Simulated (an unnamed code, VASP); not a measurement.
# Cross-check of Si between VASP and the unnamed code, part 2 of 3

One calculation is typed for both programs; each brings its own data sets. How far apart do they land? The cell is taken from a series of runs on this material, whose earlier steps may have relaxed, scaled, displaced or heated it; both programs get it as it stands.

VASP 6.6.1 and the unnamed code.

So far: The starting structure; the unnamed code: single point, PBE with D4, pair 1.

### 3. VASP: single point, PBE with D4, pair 1

Level of this step: PBE with D4; plane waves and PAW (Si) (VASP).

The same cell, functional, mesh and smearing now go to VASP, with its own data sets.

Lines of VASP's logs that name or quote its potential files are left out.

Input file INCAR:

```
SYSTEM = Si
PREC = Accurate
ENCUT = 400
EDIFF = 1E-06
NELM = 120
ISMEAR = -1
SIGMA = 0.025
LREAL = .FALSE.
ALGO = Normal
GGA = PE
IVDW = 13
NBANDS = 72
LORBIT = 11
LWAVE = .FALSE.
LCHARG = .FALSE.
ISIF = 2
LASPH = .TRUE.
GGA_COMPAT = .FALSE.
EFERMI = MIDGAP
KPAR = 4
```

Input file POSCAR:

```
Si
1.0
   13.9174000000      0.0000000000      0.0000000000
   -6.9587000000     12.0528200000      0.0000000000
    0.0000000000      0.0000000000     16.1700000000
Si
26
Direct
    0.1336700000      0.1948700000      0.4284200000
    0.1842900000      0.0571600000      0.4100000000
    0.2177300000      0.4910400000      0.4282000000
    0.2525700000      0.3608100000      0.3643400000
    0.2732100000      0.7822900000      0.4281800000
    0.3333800000      0.6667500000      0.3728400000
    0.3724300000      0.1135200000      0.4201000000
    0.4093100000      0.9702700000      0.4076000000
    0.4246700000      0.3995900000      0.4189700000
    0.4930800000      0.2869600000      0.3697700000
    0.5091000000      0.7268400000      0.4281500000
    0.5608000000      0.5906100000      0.4076200000
    0.6002700000      0.0248900000      0.4190600000
    0.6393600000      0.8918700000      0.3642300000
    0.6665400000      0.3333400000      0.4260100000
    0.7129200000      0.2060600000      0.3702200000
    0.7409400000      0.6276100000      0.4197800000
    0.7937900000      0.5068100000      0.3699200000
    0.8051100000      0.9387900000      0.4287100000
    0.8729000000      0.8157700000      0.4103000000
    0.8866700000      0.2589300000      0.4198800000
    0.9429200000      0.1270400000      0.4100600000
    0.9748400000      0.5753400000      0.4189800000
    0.0297000000      0.4391300000      0.4077700000
    0.0612900000      0.8664100000      0.4284800000
    0.1081400000      0.7473800000      0.3643200000
```

Input file KPOINTS:

```
Automatic mesh
0
Gamma
3 3 1
0 0 0
```

PAW data sets: Si (PBE family, release 64).

On the command line:

```sh
mpirun -np 8 vasp_std
```

Numbers of over 12 decimals in the logs are rounded to 6 here.

Log:

```text
[banner, memory and clock lines left out]
running    8 mpi-ranks, on    1 nodes
 distrk:  each k-point on    2 cores,    4 groups
 distr:  one band on    1 cores,    2 groups

 POSCAR found type information on POSCAR Si
 POSCAR found :  1 types and      26 ions
|                                                                             |
|           W    W    AA    RRRRR   N    N  II  N    N   GGGG   !!!           |
|           W    W   A  A   R    R  NN   N  II  NN   N  G    G  !!!           |
|           W    W  A    A  R    R  N N  N  II  N N  N  G       !!!           |
|           W WW W  AAAAAA  RRRRR   N  N N  II  N  N N  G  GGG   !            |
|           WW  WW  A    A  R   R   N   NN  II  N   NN  G    G                |
|           W    W  A    A  R    R  N    N  II  N    N   GGGG   !!!           |
|                                                                             |
|     For optimal performance we recommend to set                             |
|       NCORE = 2 up to number-of-cores-per-socket                            |
|     NCORE specifies how many cores store one orbital (NPAR=cpu/NCORE).      |
|     This setting can greatly improve the performance of VASP for DFT.       |
|     The default, NCORE=1 might be grossly inefficient on modern             |
|     multi-core architectures or massively parallel machines. Do your        |
|     Unfortunately you need to use the default for GW and RPA                |
|     calculations (for HF NCORE is supported but not extensively tested      |
|     yet).                                                                   |
|                                                                             |

|                                                                             |
|               ----> ADVICE to this user running VASP <----                  |
|                                                                             |
|     You have a (more or less) 'large supercell' and for larger cells it     |
|     might be more efficient to use real-space projection operators.         |
|     Therefore, try LREAL= Auto in the INCAR file.                           |
|     Mind: For very accurate calculation, you might also keep the            |
|     reciprocal projection scheme (i.e. LREAL=.FALSE.).                      |
|                                                                             |

 LDA part: xc-table for (Slater+PW92), standard interpolation
 POSCAR, INCAR and KPOINTS ok, starting setup
 FFT: planning ... GRIDC
 FFT: planning ... GRID_SOFT
 FFT: planning ... GRID
 WAVECAR not read
 entering main loop
       N       E                     dE             d eps       ncg     rms          rms(c)
DAV:   1     0.505830371818E+03    0.50583E+03   -0.25081E+04   752   0.776E+02
DAV:   2    -0.578191095603E+02   -0.56365E+03   -0.54180E+03  1024   0.160E+02
DAV:   3    -0.124227827072E+03   -0.66409E+02   -0.65785E+02   840   0.537E+01
DAV:   4    -0.126663480475E+03   -0.24357E+01   -0.24249E+01   968   0.132E+01
DAV:   5    -0.126771604983E+03   -0.10812E+00   -0.10802E+00  1120   0.254E+00    0.154E+01
DAV:   6    -0.123945458207E+03    0.28261E+01   -0.22595E+00   816   0.343E+00    0.903E+00
DAV:   7    -0.122559767890E+03    0.13857E+01   -0.48483E+00   848   0.496E+00    0.105E+00
DAV:   8    -0.122565286519E+03   -0.55186E-02   -0.43053E-01   840   0.189E+00    0.740E-01
DAV:   9    -0.122550288104E+03    0.14998E-01   -0.39631E-02  1016   0.511E-01    0.529E-01
DAV:  10    -0.122539265191E+03    0.11023E-01   -0.77058E-03   864   0.230E-01    0.229E-01
DAV:  11    -0.122528132589E+03    0.11133E-01   -0.10903E-02   848   0.222E-01    0.181E-01
DAV:  12    -0.122531608933E+03   -0.34763E-02   -0.49773E-03   832   0.165E-01    0.201E-01
DAV:  13    -0.122532568834E+03   -0.95990E-03   -0.19770E-03   792   0.999E-02    0.116E-01
DAV:  14    -0.122534306674E+03   -0.17378E-02   -0.42244E-04   816   0.557E-02    0.558E-02
DAV:  15    -0.122534861979E+03   -0.55531E-03   -0.48464E-04   808   0.404E-02    0.488E-02
DAV:  16    -0.122536436249E+03   -0.15743E-02   -0.86105E-05   816   0.211E-02    0.150E-02
DAV:  17    -0.122537768119E+03   -0.13319E-02   -0.10907E-04   752   0.190E-02    0.144E-02
DAV:  18    -0.122538292474E+03   -0.52436E-03   -0.32769E-05   760   0.115E-02    0.390E-03
DAV:  19    -0.122538746834E+03   -0.45436E-03   -0.50049E-05   736   0.111E-02    0.596E-03
DAV:  20    -0.122538799762E+03   -0.52928E-04   -0.28965E-06   760   0.354E-03    0.284E-03
DAV:  21    -0.122538843801E+03   -0.44039E-04   -0.23414E-06   672   0.258E-03    0.187E-03
DAV:  22    -0.122538859163E+03   -0.15362E-04   -0.78818E-07   592   0.161E-03    0.660E-04
DAV:  23    -0.122538862090E+03   -0.29270E-05   -0.20239E-07   560   0.780E-04    0.347E-04
DAV:  24    -0.122538862515E+03   -0.42517E-06   -0.22422E-08   512   0.416E-04
   1 F= -.12810234E+03 E0= -.12809898E+03  d E =-.670359E-02
```

Hardware: 8 MPI ranks of Intel Xeon Platinum 8259CL at 2.50GHz (Skylake/Cascade Lake), shared host.

OUTCAR, selected parts (step 3):

```text
ion  position               nearest neighbor table
   1  0.134  0.195  0.428-   4 2.31  22 2.35   2 2.37
   2  0.184  0.057  0.410-   7 2.33  25 2.35   1 2.37
   3  0.218  0.491  0.428-   6 2.33   4 2.34  24 2.36
   4  0.253  0.361  0.364-   1 2.31   3 2.34   9 2.35
   5  0.273  0.782  0.428-   6 2.33  26 2.34   8 2.36
   6  0.333  0.667  0.373-   5 2.33  11 2.33   3 2.33
   7  0.372  0.114  0.420-  10 2.29   8 2.30   2 2.33
   8  0.409  0.970  0.408-   7 2.30   5 2.36  13 2.38
   9  0.425  0.400  0.419-  10 2.34   4 2.35  12 2.38
  10  0.493  0.287  0.370-   7 2.29   9 2.34  15 2.35
  11  0.509  0.727  0.428-   6 2.33  14 2.34  12 2.36
  12  0.561  0.591  0.408-  17 2.30  11 2.36   9 2.38
  13  0.600  0.025  0.419-  16 2.34  14 2.35   8 2.38
  14  0.639  0.892  0.364-  19 2.31  11 2.34  13 2.35
  15  0.667  0.333  0.426-  16 2.35  18 2.35  10 2.35
  16  0.713  0.206  0.370-  21 2.29  13 2.34  15 2.35
  17  0.741  0.628  0.420-  18 2.29  12 2.30  20 2.33
  18  0.794  0.507  0.370-  17 2.29  23 2.34  15 2.35
  19  0.805  0.939  0.429-  14 2.31  20 2.35  22 2.37
  20  0.873  0.816  0.410-  17 2.33  19 2.35  25 2.37
  21  0.887  0.259  0.420-  16 2.29  24 2.30  22 2.33
  22  0.943  0.127  0.410-  21 2.33   1 2.35  19 2.37
  23  0.975  0.575  0.419-  18 2.34  26 2.35  24 2.38
  24  0.030  0.439  0.408-  21 2.30   3 2.36  23 2.38
  25  0.061  0.866  0.428-  26 2.31   2 2.35  20 2.37
  26  0.108  0.747  0.364-  25 2.31   5 2.34  23 2.35

  LATTYP: Found a hexagonal cell.
 ALAT       =    13.9174000000
 C/A-ratio  =     1.1618549442

 Subroutine GETGRP returns: Found  1 space group operations
 (whereof  1 operations were pure point group operations)

The static configuration has the point symmetry C_1 .

 Found      5 irreducible k-points:

   k-points           NKPTS =      5   k-points in BZ     NKDIM =      5   number of bands    NBANDS=     72

   dimension x,y,z NGX =    96 NGY =   96 NGZ =  108
   dimension x,y,z NGXF=   192 NGYF=  192 NGZF=  216

   ENCUT  =  400.0 eV  29.40 Ry    5.42 a.u.  22.70 22.70 26.37*2*pi/ulx,y,z

   NELECT =     104.0000    total number of electrons

 k-points in reciprocal lattice and weights: Automatic mesh
   0.00000000  0.00000000  0.00000000       0.111
   0.33333333  0.00000000  0.00000000       0.222
   0.00000000  0.33333333  0.00000000       0.222
  -0.33333333  0.33333333  0.00000000       0.222
   0.33333333  0.33333333  0.00000000       0.222

 average (electrostatic) potential at core
       1 -91.9240       2 -91.9174       3 -91.9007       4 -91.8083       5 -91.9001
       6 -91.7989       7 -91.9217       8 -91.9400       9 -91.9888      10 -91.7972
      11 -91.9005      12 -91.9392      13 -91.9884      14 -91.8090      15 -91.8618
      16 -91.7976      17 -91.9230      18 -91.7971      19 -91.9252      20 -91.9185
      21 -91.9222      22 -91.9173      23 -91.9887      24 -91.9407      25 -91.9252
      26 -91.8086

 E-fermi :  -2.5733

 k-point     1 :       0.0000    0.0000    0.0000
  band No.  band energies     occupation
    ...
     48      -3.3619      2.00000
     49      -3.3220      2.00000
     50      -3.3207      2.00000
     51      -3.0705      2.00000
     52      -3.0691      2.00000
     53      -2.1677      0.00000
     54      -2.0095      0.00000
     55      -2.0071      0.00000
     56      -1.9262      0.00000
     57      -1.8943      0.00000
    ...

 k-point     2 :       0.3333    0.0000    0.0000
  band No.  band energies     occupation
    ...
     48      -3.6250      2.00000
     49      -3.4732      2.00000
     50      -3.3026      2.00000
     51      -3.1587      2.00000
     52      -2.9725      2.00000
     53      -2.1986      0.00000
     54      -2.0942      0.00000
     55      -1.9752      0.00000
     56      -1.9209      0.00000
     57      -1.6101      0.00000
    ...

 k-point     3 :       0.0000    0.3333    0.0000
  band No.  band energies     occupation
    ...
     48      -3.6245      2.00000
     49      -3.4729      2.00000
     50      -3.3024      2.00000
     51      -3.1589      2.00000
     52      -2.9722      2.00000
     53      -2.1989      0.00000
     54      -2.0932      0.00000
     55      -1.9762      0.00000
     56      -1.9219      0.00000
     57      -1.6082      0.00000
    ...

  DFT-D4 for vdW energy calculation

  Edisp (eV):   -5.56347

  Total     -19.33365   -19.32647    -5.75856     0.01357    -0.00507    -0.00035
  in kB     -11.42004   -11.41580    -3.40148     0.00801    -0.00299    -0.00021
  external pressure =       -8.75 kB  Pullay stress =        0.00 kB

  energy-cutoff  :      400.00
  volume of cell :     2712.42
      direct lattice vectors                 reciprocal lattice vectors
    13.917400000  0.000000000  0.000000000     0.071852501  0.041484068  0.000000000
    -6.958700000 12.052820000  0.000000000     0.000000000  0.082968135  0.000000000
     0.000000000  0.000000000 16.170000000     0.000000000  0.000000000  0.061842919

 POSITION                                       TOTAL-FORCE (eV/Angst)
 -----------------------------------------------------------------------------------
      0.50430      2.34873      6.92755        -0.083193     -0.893631     -0.271816
      2.16708      0.68894      6.62970        -0.177539     -0.074264      0.047078
     -0.38676      5.91842      6.92399        -0.535211     -0.204917     -0.699575
      1.00435      4.34878      5.89138         0.140925      0.147053      0.955890
     -1.64135      9.42880      6.92367         0.091045      0.566684     -0.699139
      0.00007      8.03622      6.02882        -0.000549     -0.003483      0.894056
      4.39331      1.36824      6.79302        -0.518373     -0.461411     -0.103015
     -1.05529     11.69449      6.59089         0.499621     -0.144570      0.015971
      3.12968      4.81619      6.77474         0.195415      0.546895     -0.677836
      4.86552      3.45868      5.97918         0.098983      0.267910      0.795950
      2.02749      8.76047      6.92319         0.443754     -0.361328     -0.700473
      3.69500      7.11852      6.59122        -0.376071     -0.359335      0.012108
      8.18100      0.29999      6.77620        -0.572670     -0.098426     -0.675963
      2.69197     10.74955      5.88960        -0.194201      0.046730      0.961883
      6.95689      4.01769      6.88858         0.002723     -0.000834     -1.070572
      8.48808      2.48360      5.98646        -0.279722     -0.045472      0.787375
      5.94461      7.56447      6.78784        -0.131478      0.681402     -0.090901
      7.52075      6.10849      5.98161         0.180816     -0.219816      0.788751
      4.67228     11.31507      6.93224         0.815059      0.370228     -0.281122
      6.47180      9.83233      6.63455         0.021864      0.192846      0.038547
     10.53832      3.12084      6.78946         0.651888     -0.223792     -0.092735
     12.23896      1.53119      6.63067         0.149742     -0.114344      0.045620
      9.56362      6.93447      6.77491         0.379833     -0.448690     -0.671552
     -2.64243      5.29275      6.59364        -0.122793      0.510213      0.008342
     -5.17609     10.44268      6.92852        -0.733483      0.514748     -0.272573
     -3.69577      9.00804      5.89105         0.053614     -0.190397      0.955703
 -----------------------------------------------------------------------------------
    total drift:                                0.000001     -0.000002     -0.000467

  FREE ENERGIE OF THE ION-ELECTRON SYSTEM (eV)
  ---------------------------------------------------
  free  energy   TOTEN  =      -128.1023361341 eV

  energy  without entropy=     -128.0956325481  energy(sigma->0) =     -128.09898434

 total charge
# of ion       s       p       d       tot
------------------------------------------
    1        0.788   0.845   0.000   1.633
    2        0.780   0.851   0.000   1.631
    3        0.803   0.831   0.000   1.634
    4        0.811   0.835   0.000   1.647
    5        0.803   0.831   0.000   1.635
    6        0.809   0.839   0.000   1.648
    7        0.784   0.870   0.000   1.655
    8        0.783   0.853   0.000   1.636
    9        0.800   0.824   0.000   1.624
   10        0.804   0.847   0.000   1.651
   11        0.803   0.831   0.000   1.634
   12        0.783   0.853   0.000   1.636
   13        0.800   0.824   0.000   1.624
   14        0.811   0.835   0.000   1.646
   15        0.810   0.823   0.000   1.634
   16        0.804   0.847   0.000   1.651
   17        0.784   0.871   0.000   1.655
   18        0.804   0.847   0.000   1.651
   19        0.788   0.844   0.000   1.632
   20        0.780   0.851   0.000   1.631
   21        0.784   0.871   0.000   1.655
   22        0.780   0.852   0.000   1.631
   23        0.800   0.825   0.000   1.624
   24        0.783   0.853   0.000   1.636
   25        0.788   0.844   0.000   1.633
   26        0.811   0.835   0.000   1.647
--------------------------------------------------
tot         20.679  21.934   0.000  42.613

[... 2 further parts left out ...]
```

### 4. Differences

Known differences besides the potentials themselves: the cutoff is 420 eV in the unnamed code and 400 eV in VASP. Total energies have different zeros and are not compared.

The two programs side by side:

```csv
quantity,unnamed code,VASP,difference
gap on the k mesh (eV),0.116,0.116,0.000
```

Forces on 8 of the 26 atoms, those with the largest forces and the largest differences (eV/Å; atoms numbered as in POSCAR):

```csv
atom,"unnamed code x, y, z","VASP x, y, z"
Si1,"-0.083, -0.892, -0.265","-0.083, -0.894, -0.272"
Si4,"0.141, 0.149, 0.944","0.141, 0.147, 0.956"
Si6,"-0.001, -0.003, 0.882","-0.001, -0.003, 0.894"
Si14,"-0.195, 0.046, 0.950","-0.194, 0.047, 0.962"
Si15,"0.003, -0.001, -1.058","0.003, -0.001, -1.071"
Si19,"0.814, 0.370, -0.275","0.815, 0.370, -0.281"
Si25,"-0.732, 0.514, -0.266","-0.733, 0.515, -0.273"
Si26,"0.055, -0.191, 0.944","0.054, -0.190, 0.956"
```

The forces differ by 5.2 meV/Å r.m.s., which is 1.1 % of the r.m.s. force of 0.464 eV/Å (both taken over all components). A gap on the mesh is an upper bound, since the band edges may lie between its points. Where the cell holds vacuum, a pressure given here is an average over it and none of the material.

### 5. The unnamed code: single point, PBE with D4, pair 2

With cell and atoms fixed, the geometry can't cause a difference; cores, projectors, grids and the points listed under the comparison can.

The cell is taken from a series of runs on this material, whose earlier steps may have relaxed, scaled, displaced or heated it; both programs get it as it stands.

Input file input.yaml:

```yaml
crystal:
  lattice:
    - [13.9174, 0.0, 0.0]
    - [-6.9587, 12.05282, 0.0]
    - [0.0, 0.0, 16.17]
  atoms:
    - { symbol: Si, position: [0.25258, 0.89177, 0.63552] }
    - { symbol: Si, position: [0.21777, 0.72661, 0.57183] }
    - { symbol: Si, position: [0.33325, 0.6665, 0.62745] }
    - { symbol: Si, position: [0.27325, 0.49095, 0.57186] }
    - { symbol: Si, position: [0.56087, 0.9701, 0.59239] }
    - { symbol: Si, position: [0.50883, 0.78209, 0.57183] }
    - { symbol: Si, position: [0.18415, 0.12698, 0.58971] }
    - { symbol: Si, position: [0.13361, 0.93866, 0.57134] }
    - { symbol: Si, position: [0.40937, 0.43905, 0.59221] }
    - { symbol: Si, position: [0.37227, 0.25887, 0.58003] }
    - { symbol: Si, position: [0.63913, 0.7472, 0.63553] }
    - { symbol: Si, position: [0.60045, 0.57517, 0.58086] }
    - { symbol: Si, position: [0.87288, 0.05704, 0.58986] }
    - { symbol: Si, position: [0.80514, 0.86628, 0.57159] }
    - { symbol: Si, position: [0.49314, 0.20608, 0.62977] }
    - { symbol: Si, position: [0.42473, 0.02495, 0.58094] }
    - { symbol: Si, position: [0.71304, 0.50677, 0.6301] }
    - { symbol: Si, position: [0.66668, 0.33335, 0.5738] }
    - { symbol: Si, position: [0.94284, 0.81561, 0.58983] }
    - { symbol: Si, position: [0.88658, 0.62748, 0.57992] }
    - { symbol: Si, position: [0.7938, 0.28693, 0.62984] }
    - { symbol: Si, position: [0.74097, 0.11328, 0.58] }
    - { symbol: Si, position: [0.02978, 0.59053, 0.59234] }
    - { symbol: Si, position: [0.97497, 0.39956, 0.58095] }
    - { symbol: Si, position: [0.10815, 0.36057, 0.63563] }
    - { symbol: Si, position: [0.06119, 0.19478, 0.57127] }
kpoints:
  mp_grid: { grid: [3, 3, 1] }
hamiltonian:
  xc: pbe
  dispersion: d4
scf:
  occupations: { method: fermi_dirac, width: 0.025 }
output:
  forces: true
  eigenvalues: true
  write_density: true
  write_potential: true
  volumetric_format: npy
```

On the command line:

```sh
dft run input.yaml --threads 4 --pin off --max-ram 15872MiB --backend cpu --events-out ev --progress --plain --runs-dir out
```

Log:

```text
[...]
Crystal: 26 atoms, lattice volume = 2712.419 Å³
Basis set: ecut = 420 eV, 53041 PW (Γ), exchange–correlation on 192×192×240 points (8 copies of the dense FFT grid, shifted against one another)
Bands: 78, of which v1, the nominal top of the filled ones, is band 52 counted from 1 (51 counted from 0)
Symmetry: 1 space group operations
[...]
k-points: 5 of 9 (time reversal used)
[...]
--- Band table (eV; the first three rows and the last of 5) ---
  k-point 0: bands = [... 48 lower, -3.2421, -3.2413, -2.9934, -2.9922, -2.0871, -1.9271, -1.9256, -1.8449, ... 22 higher]
  k-point 1: bands = [... 48 lower, -3.3954, -3.2241, -3.0786, -2.8932, -2.1170, -2.0124, -1.8949, -1.8401, ... 22 higher]
  k-point 2: bands = [... 48 lower, -3.3949, -3.2240, -3.0785, -2.8933, -2.1178, -2.0111, -1.8958, -1.8405, ... 22 higher]
  k-point 4: bands = [... 48 lower, -3.3951, -3.2242, -3.0779, -2.8932, -2.1178, -2.0113, -1.8955, -1.8397, ... 22 higher]
[key lines of the parts left out:]
SCF converged after 8 iterations
Free energy (F): -16518.168437 eV
Fermi energy:    -2.492331 eV
```

Wall time 59 s (4 threads of Arm Neoverse V1, shared host); peak memory 4.3 GiB.

[end of part 2 of 3]

[Lines on the potential files, build, host, timing and source positions are cut from VASP's logs without a mark.]

[Logs are printed without paths, hosts, clocks, repeated set-up lines and the standing remarks that a program may print on its own settings, such as how far it seeks lower states.]

[Hosts, paths, dates, database ids (printed as entryN), source tags and the programs' standing remarks are cut or masked in the printed files.]

[VASP runs that did not converge can be left out without a line of their own.]
